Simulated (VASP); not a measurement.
Given:

```
CELL_PARAMETERS angstrom
      0.00000     2.60240     2.60240
      2.60240     0.00000     2.60240
      2.60240     2.60240     0.00000
ATOMIC_POSITIONS crystal
  Sr 0.00000 0.00000 0.00000
  O  0.50000 0.50000 0.50000
```

All values below come from PBE GGA, VASP's PBE PAW potentials (set 64) (plane waves; VASP 6.6.1). Settings: 600 eV cut-off, 8×8×8 Γ-centred mesh, Gaussian smearing of 0.050 eV, potentials Sr_sv O.

Each row applies one change to this cell, which was relaxed at other settings and keeps the small stress of the first row; at a fixed cut-off the stress holds a Pulay part, so it need not integrate to ΔE exactly. Stress is in GPa, positive when the cell is compressed; gaps are those on the k-mesh, and 0.00 means metallic.

```tsv
change	ΔE (meV/atom)	σxx	σyy	σzz	largest shear component, with its sign (GPa)	gap (eV)
none	0.0	-0.06	-0.06	-0.06	0.00	3.28
shear strain γ_xy = +1.0 %	0.3	-0.06	-0.06	-0.07	-0.54	3.27
uniaxial strain of -4.0 % along x	17.6	8.38	1.95	1.95	0.00	3.05
biaxial strain of -1.5 % in the xz plane	5.9	3.40	1.37	3.40	0.00	3.24
uniaxial strain of -2.0 % along z	4.1	0.90	0.90	3.63	0.00	3.18
```

Failed runs are left out, and for metals the shear rows, which the mesh's noise covers.

The compound is SrO in the rock salt structure.
